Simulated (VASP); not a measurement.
VASP input:

**INCAR**
```
# general
SYSTEM  = MnSb
PREC    = Accurate
ENCUT   = 480
LREAL   = F
LASPH   = T

# electronic loop
EDIFF   = 1E-7
NELM    = 100
ALGO    = Normal
LMAXMIX = 4

# smearing
ISMEAR  = 1
SIGMA   = 0.1

# functional
GGA     = PE

# spin
ISPIN   = 2
MAGMOM  = 2*3.2 2*-0.1

# ions
ISIF    = 2

# output
LWAVE   = F
LCHARG  = F
LORBIT  = 10
```

POSCAR:
```
MnSb
1
    2.0397070431    -3.5328763107    -0.0000000000
    2.0397070431     3.5328763107     0.0000000000
   -0.0000000000     0.0000000000     5.5961433072
Mn Sb
2 2
Direct
  0.0000000000   0.0000000000   0.5000000000
  0.0000000000   0.0000000000   0.0000000000
  0.3333330000   0.6666670000   0.2500000000
  0.6737433870   0.3262566130   0.7500000000
```

KPOINTS:
```
kpoints
0
Gamma
 8 8 6
```

POTCAR, in this order: Mn_pv Sb (PBE.64 set). Program: vasp_std.

Task: Translate this PBE calculation to Quantum ESPRESSO's pw.x.

Result: One equivalent input (not run):
```
&CONTROL
  calculation = 'scf'
  pseudo_dir = './pseudo'
  outdir = './out'
  tprnfor = .true.
  tstress = .true.
/
&SYSTEM
  ibrav = 0
  nat = 4
  ntyp = 2
  ecutwfc = 96
  occupations = 'smearing'
  smearing = 'methfessel-paxton'
  degauss = 0.00735
  input_dft = 'pbe'
  nspin = 2
  starting_magnetization(1) = 0.32
  starting_magnetization(2) = -0.01
/
&ELECTRONS
  conv_thr = 7.3e-09
  electron_maxstep = 100
/
ATOMIC_SPECIES
  Mn 54.938 Mn.upf
  Sb 121.760 Sb.upf
CELL_PARAMETERS angstrom
     2.0397070   -3.5328763   -0.0000000
     2.0397070    3.5328763    0.0000000
    -0.0000000    0.0000000    5.5961433
ATOMIC_POSITIONS crystal
  Mn   0.0000000  0.0000000  0.5000000
  Mn   0.0000000  0.0000000  0.0000000
  Sb   0.3333330  0.6666670  0.2500000
  Sb   0.6737434  0.3262566  0.7500000
K_POINTS automatic
  8 8 6 0 0 0
```
What does not carry over: the potentials are each code's own (VASP's PAW set, PseudoDojo norm-conserving files in pw.x), so ENCUT and ecutwfc are chosen apart and not converted; conv_thr bounds pw.x's estimated SCF error, while EDIFF bounds the energy change between steps; starting_magnetization is a fraction of the valence charge and MAGMOM a moment in μB, so they match only roughly.

The compound is MnSb in the NiAs type structure. This cell was strained or had an atom moved on purpose.
